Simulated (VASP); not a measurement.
All values below come from LDA (Ceperley-Alder, Perdew-Zunger), VASP's LDA PAW potentials (set 64) (plane waves; VASP).

VASP ran on this input.

POSCAR:
```
ZnF2
9.2793690
  0.4999999757   0.0000000000   0.0000000000
  0.0000000000   0.4999999757   0.0000000000
  0.0000000000   0.0000000000   0.3334093692
Zn F
2 4
Cartesian
  0.0000000000   0.0000000000   0.0000000000
  0.2499999879   0.2499999879   0.1667046846
  0.1516118287   0.1516118287   0.0000000000
  0.4016118166   0.0983881592   0.1667046846
  0.0983881592   0.4016118166   0.1667046846
  0.3483881470   0.3483881470   0.0000000000
```

### INCAR
```
SYSTEM = ZnF2
PREC = Accurate
ENCUT = 520
EDIFF = 1E-8
NELM = 100
ALGO = Normal
LREAL = .FALSE.
LASPH = .TRUE.
ISMEAR = 0
SIGMA = 0.01
LMAXMIX = 4
LWAVE = .FALSE.
LCHARG = .FALSE.
LEPSILON = .TRUE.
```

KPOINTS:
```
Automatic mesh
0
Gamma
5 5 7
0 0 0
```

POTCAR, in this order: Zn F (LDA.64 set). Program: vasp_std.

Output of the run:

### OUTCAR
```
 ion  position               nearest neighbor table
   1  0.000  0.000  0.000-   3 1.99   6 1.99   5 2.01   4 2.01   4 2.01   5 2.01
   2  0.500  0.500  0.500-   4 1.99   5 1.99   3 2.01   6 2.01   3 2.01   6 2.01
   3  0.303  0.303  0.000-   1 1.99   2 2.01   2 2.01
   4  0.803  0.197  0.500-   2 1.99   1 2.01   1 2.01
   5  0.197  0.803  0.500-   2 1.99   1 2.01   1 2.01
   6  0.697  0.697  0.000-   1 1.99   2 2.01   2 2.01
  LATTYP: Found a simple tetragonal cell.
 ALAT       =     4.6396842749
 C/A-ratio  =     0.6668187707
 Subroutine PRICEL returns:
 Original cell was already a primitive cell.
 Subroutine GETGRP returns: Found 16 space group operations
The static configuration has the point symmetry D_2h.
 The point group associated with its full space group is D_4h.
The dynamic configuration has the point symmetry D_2h.
 Subroutine INISYM returns: Found 16 space group operations
 Subroutine IBZKPT returns following result:
 Found     24 irreducible k-points:

 Following reciprocal coordinates:
            Coordinates               Weight
  0.000000  0.000000  0.000000      1.000000
  0.200000  0.000000  0.000000      4.000000
  0.400000  0.000000  0.000000      4.000000
  0.200000  0.200000  0.000000      4.000000
  0.400000  0.200000  0.000000      8.000000
  0.400000  0.400000  0.000000      4.000000
  0.000000  0.000000  0.142857      2.000000
  0.200000  0.000000  0.142857      8.000000
  0.400000  0.000000  0.142857      8.000000
  0.200000  0.200000  0.142857      8.000000
  0.400000  0.200000  0.142857     16.000000
  0.400000  0.400000  0.142857      8.000000
  0.000000  0.000000  0.285714      2.000000
  0.200000  0.000000  0.285714      8.000000
  0.400000  0.000000  0.285714      8.000000
  0.200000  0.200000  0.285714      8.000000
  0.400000  0.200000  0.285714     16.000000
  0.400000  0.400000  0.285714      8.000000
  0.000000  0.000000  0.428571      2.000000
  0.200000  0.000000  0.428571      8.000000
  0.400000  0.000000  0.428571      8.000000
  0.200000  0.200000  0.428571      8.000000
  0.400000  0.200000  0.428571     16.000000
  0.400000  0.400000  0.428571      8.000000
 Subroutine IBZKPT_HF returns following result:
   k-points           NKPTS =     24   k-points in BZ     NKDIM =     24   number of bands    NBANDS=     31
   number of dos      NEDOS =    301   number of ions     NIONS =      6
   total plane-waves  NPLWV =  31104
   dimension x,y,z NGX =    36 NGY =   36 NGZ =   24
   dimension x,y,z NGXF=    72 NGYF=   72 NGZF=   48
   ions per type =               2   4
   PREC   = accura    normal or accurate (medium, high low for compatibility)
   ISTART =      0    job   : 0-new  1-cont  2-samecut
   ICHARG =      2    charge: 1-file 2-atom 10-const
   ISPIN  =      1    spin polarized calculation?
   LNONCOLLINEAR =      F non collinear calculations
   LSORBIT =      F    spin-orbit coupling
   INIWAV =      1    electr: 0-lowe 1-rand  2-diag
   ENCUT  =  520.0 eV  38.22 Ry    6.18 a.u.   8.63  8.63  5.75*2*pi/ulx,y,z
   NELM   =    100;   NELMIN=  2; NELMDL= -5     # of ELM steps
   EDIFF  = 0.1E-07   stopping-criterion for ELM
   LREAL  =      F    real-space projection
   NLSPLINE    = F    spline interpolate recip. space projectors
   LMAXMIX     =    4 max onsite mixed and CHGCAR
   VOSKOWN=      0    Vosko Wilk Nusair interpolation
   EDIFFG = 0.1E-06   stopping-criterion for IOM
   NSW    =      0    number of steps for IOM
   NBLOCK =      1;   KBLOCK =      1    inner block; outer block
   IBRION =     -1    ionic relax: 0-MD 1-quasi-New 2-CG
   NFREE  =      0    steps in history (QN), initial steepest desc. (CG)
   ISIF   =      2    stress and relaxation
   ISYM   =      2    0-nonsym 1-usesym 2-fastsym
   TEIN   =    0.0    initial temperature
...
```

OSZICAR:
```
...
 Linear response G [H, r] |phi>, progress :
  Direction:   3
       N       E                     dE             d eps       ncg     rms
RMM:   1    -0.163536022985E+03   -0.16354E+03    0.18256E+02  3088   0.129E+02
RMM:   2    -0.150098415932E+03    0.13438E+02   -0.14952E+01  2062   0.454E+01
RMM:   3    -0.151160168290E+03   -0.10618E+01   -0.18244E+00  2468   0.866E+00
RMM:   4    -0.151163341289E+03   -0.31730E-02   -0.21942E-02  2424   0.103E+00
RMM:   5    -0.151163687179E+03   -0.34589E-03   -0.12359E-03  2489   0.187E-01
RMM:   6    -0.151163690677E+03   -0.34982E-05   -0.27817E-05  2476   0.304E-02
RMM:   7    -0.151163691279E+03   -0.60138E-06   -0.91729E-06  2474   0.756E-03
RMM:   8    -0.151163691352E+03   -0.73153E-07   -0.81295E-06  2277   0.327E-03
RMM:   9    -0.151163691400E+03   -0.48022E-07   -0.99888E-07  1708   0.246E-03
RMM:  10    -0.151163691381E+03    0.19205E-07    0.24227E-06  1355   0.229E-03
RMM:  11    -0.151163691356E+03    0.24933E-07    0.49910E-06  1193   0.226E-03
RMM:  12    -0.151163691304E+03    0.51353E-07    0.70828E-05  1107   0.222E-03
RMM:  13    -0.151163691172E+03    0.13270E-06    0.25303E-05  1114   0.221E-03
 Linear response to external field (no local field effect), progress :
  Direction:   1
       N       E                     dE             d eps       ncg     rms          rms(c)
RMM:   1    -0.262426253125E+00   -0.26243E+00   -0.49569E-01  2182   0.467E+00
RMM:   2    -0.280783626005E+00   -0.18357E-01   -0.15128E-02  2372   0.101E+00
RMM:   3    -0.281598837912E+00   -0.81521E-03   -0.65937E-04  2460   0.130E-01
RMM:   4    -0.281606863668E+00   -0.80258E-05   -0.12700E-05  2507   0.170E-02
RMM:   5    -0.281607040115E+00   -0.17645E-06   -0.35258E-07  2495   0.268E-03
RMM:   6    -0.281607044865E+00   -0.47499E-08   -0.32201E-08  2220   0.522E-04
 Linear response to external field (no local field effect), progress :
  Direction:   2
       N       E                     dE             d eps       ncg     rms          rms(c)
RMM:   1    -0.295310086943E+00   -0.29531E+00   -0.70612E-01  2283   0.476E+00
RMM:   2    -0.312496703772E+00   -0.17187E-01   -0.10124E-02  2359   0.104E+00
RMM:   3    -0.313914914959E+00   -0.14182E-02   -0.99796E-04  2444   0.139E-01
RMM:   4    -0.313928209448E+00   -0.13294E-04   -0.24300E-05  2512   0.191E-02
RMM:   5    -0.313928584704E+00   -0.37526E-06   -0.58287E-07  2480   0.305E-03
RMM:   6    -0.313928592063E+00   -0.73589E-08   -0.40999E-08  2231   0.572E-04
 Linear response to external field (no local field effect), progress :
  Direction:   3
       N       E                     dE             d eps       ncg     rms          rms(c)
RMM:   1    -0.293591213935E+00   -0.29359E+00   -0.60308E-01  2086   0.487E+00
RMM:   2    -0.315434152837E+00   -0.21843E-01   -0.17602E-02  2363   0.100E+00
RMM:   3    -0.316172402349E+00   -0.73825E-03   -0.63456E-04  2427   0.128E-01
RMM:   4    -0.316178346189E+00   -0.59438E-05   -0.12877E-05  2455   0.175E-02
RMM:   5    -0.316178457970E+00   -0.11178E-06   -0.30687E-07  2432   0.267E-03
RMM:   6    -0.316178459994E+00   -0.20238E-08   -0.25927E-08  2104   0.491E-04
 Linear response to external field, progress :
  Direction:   1
       N       E                     dE             d eps       ncg     rms          rms(c)
RMM:   1    -0.278868173684E+00   -0.27887E+00   -0.60090E-01  3313   0.472E+00
RMM:   2    -0.296639976272E+00   -0.17772E-01   -0.12623E-02  3557   0.102E+00    0.784E-01
RMM:   3    -0.290885483666E+00    0.57545E-02   -0.61848E-03  3550   0.454E-01    0.448E-01
RMM:   4    -0.294730640279E+00   -0.38452E-02   -0.35426E-03  3484   0.420E-01    0.737E-02
RMM:   5    -0.297061914749E+00   -0.23313E-02   -0.62507E-05  3777   0.130E-01    0.239E-02
RMM:   6    -0.297517881176E+00   -0.45597E-03   -0.33199E-05  3783   0.323E-02    0.305E-03
RMM:   7    -0.297555076694E+00   -0.37196E-04   -0.53509E-07  3765   0.650E-03    0.173E-03
RMM:   8    -0.297569738682E+00   -0.14662E-04    0.49594E-08  3771   0.317E-03    0.262E-04
RMM:   9    -0.297570668040E+00   -0.92936E-06    0.91848E-08  3819   0.686E-04    0.125E-04
RMM:  10    -0.297569564461E+00    0.11036E-05    0.14279E-08  3266   0.293E-04    0.333E-05
RMM:  11    -0.297569585607E+00   -0.21146E-07    0.86092E-09  1781   0.136E-04    0.113E-05
RMM:  12    -0.297569518653E+00    0.66953E-07    0.10112E-08  2298   0.149E-04    0.111E-05
RMM:  13    -0.297569560961E+00   -0.42308E-07    0.52429E-09  1347   0.110E-04    0.332E-06
 Linear response to external field, progress :
  Direction:   2
       N       E                     dE             d eps       ncg     rms          rms(c)
RMM:   1    -0.278868166383E+00   -0.27887E+00   -0.60090E-01  3313   0.472E+00
RMM:   2    -0.296639815491E+00   -0.17772E-01   -0.12623E-02  3556   0.102E+00    0.784E-01
RMM:   3    -0.290885969439E+00    0.57538E-02   -0.61813E-03  3549   0.454E-01    0.448E-01
RMM:   4    -0.294732694885E+00   -0.38467E-02   -0.35388E-03  3484   0.420E-01    0.737E-02
RMM:   5    -0.297064406520E+00   -0.23317E-02   -0.61448E-05  3778   0.130E-01    0.239E-02
RMM:   6    -0.297520199625E+00   -0.45579E-03   -0.32991E-05  3783   0.323E-02    0.306E-03
RMM:   7    -0.297557385916E+00   -0.37186E-04   -0.51356E-07  3764   0.651E-03    0.173E-03
RMM:   8    -0.297572083700E+00   -0.14698E-04    0.71009E-08  3772   0.316E-03    0.262E-04
RMM:   9    -0.297573008655E+00   -0.92495E-06    0.96604E-08  3815   0.686E-04    0.125E-04
RMM:  10    -0.297571913069E+00    0.10956E-05    0.10344E-08  3263   0.293E-04    0.333E-05
RMM:  11    -0.297571931385E+00   -0.18317E-07    0.12251E-08  1780   0.136E-04    0.112E-05
RMM:  12    -0.297571864618E+00    0.66768E-07    0.19650E-08  2305   0.149E-04    0.110E-05
RMM:  13    -0.297571907812E+00   -0.43194E-07    0.47071E-09  1344   0.110E-04    0.331E-06
 Linear response to external field, progress :
  Direction:   3
       N       E                     dE             d eps       ncg     rms          rms(c)
RMM:   1    -0.293591213935E+00   -0.29359E+00   -0.60308E-01  2086   0.487E+00
RMM:   2    -0.315434158914E+00   -0.21843E-01   -0.17602E-02  2363   0.100E+00    0.801E-01
RMM:   3    -0.310195757362E+00    0.52384E-02   -0.30472E-03  2255   0.357E-01    0.459E-01
RMM:   4    -0.316511569845E+00   -0.63158E-02   -0.44588E-03  2309   0.451E-01    0.285E-02
RMM:   5    -0.317262908150E+00   -0.75134E-03   -0.24607E-04  2488   0.859E-02    0.941E-03
RMM:   6    -0.317377825733E+00   -0.11492E-03   -0.56140E-06  2469   0.133E-02    0.360E-03
RMM:   7    -0.317323572675E+00    0.54253E-04   -0.39145E-07  2480   0.433E-03    0.158E-03
RMM:   8    -0.317350252163E+00   -0.26679E-04   -0.10239E-07  2430   0.224E-03    0.542E-04
RMM:   9    -0.317345102268E+00    0.51499E-05   -0.29089E-08  2471   0.856E-04    0.125E-04
RMM:  10    -0.317345431630E+00   -0.32936E-06   -0.16196E-08  1886   0.215E-04    0.285E-05
RMM:  11    -0.317345377248E+00    0.54382E-07   -0.16317E-08   951   0.123E-04    0.163E-05
RMM:  12    -0.317345444336E+00   -0.67088E-07   -0.16819E-08   971   0.126E-04    0.170E-06
```

**OUTCAR**
```
------------------------ aborting loop because EDIFF is reached ----------------------------------------

 HEAD OF MICROSCOPIC STATIC DIELECTRIC TENSOR (INDEPENDENT PARTICLE, excluding Hartree and local field effects)
 ------------------------------------------------------
           2.618084     0.000000     0.000000
           0.000000     2.618084     0.000000
           0.000000     0.000000     2.718127
 ------------------------------------------------------

 MACROSCOPIC STATIC DIELECTRIC TENSOR (including local field effects in DFT)
 ------------------------------------------------------
           2.548347     0.000000     0.000000
          -0.000000     2.548347     0.000000
           0.000000     0.000000     2.653722
 ------------------------------------------------------

 PIEZOELECTRIC TENSOR (including local field effects)  for field in x, y, z        (e  Angst)
          XX          YY          ZZ          XY          YZ          ZX
  --------------------------------------------------------------------------------
  x     0.00000     0.00000     0.00000     0.00000     0.00000     0.00000
  y     0.00000     0.00000     0.00000     0.00000     0.00000     0.00000
  z     0.00000     0.00000     0.00000     0.00000     0.00000     0.00000

 PIEZOELECTRIC TENSOR (including local field effects)  for field in x, y, z        (C/m^2)
          XX          YY          ZZ          XY          YZ          ZX
  --------------------------------------------------------------------------------
  x     0.00000     0.00000     0.00000     0.00000     0.00000     0.00000
  y     0.00000     0.00000     0.00000     0.00000     0.00000     0.00000
  z     0.00000     0.00000     0.00000     0.00000     0.00000     0.00000

 BORN EFFECTIVE CHARGES (including local field effects) (in |e|, cummulative output)
 ---------------------------------------------------------------------------------
 ion    1
    1     2.20683     0.14928     0.00000
    2     0.14928     2.20683     0.00000
    3     0.00000     0.00000     2.39054
 ion    2
    1     2.20683    -0.14928     0.00000
    2    -0.14928     2.20683     0.00000
    3     0.00000     0.00000     2.39054
 ion    3
    1    -1.10342    -0.39571     0.00000
    2    -0.39571    -1.10342     0.00000
    3     0.00000     0.00000    -1.19527
 ion    4
    1    -1.10342     0.39571     0.00000
    2     0.39571    -1.10342     0.00000
    3     0.00000     0.00000    -1.19527
 ion    5
    1    -1.10342     0.39571     0.00000
    2     0.39571    -1.10342     0.00000
    3     0.00000     0.00000    -1.19527
 ion    6
    1    -1.10342    -0.39571     0.00000
    2    -0.39571    -1.10342     0.00000
    3     0.00000     0.00000    -1.19527
```
(Selected blocks of OUTCAR.)

The compound is ZnF2 in the rutile structure. It was relaxed first.
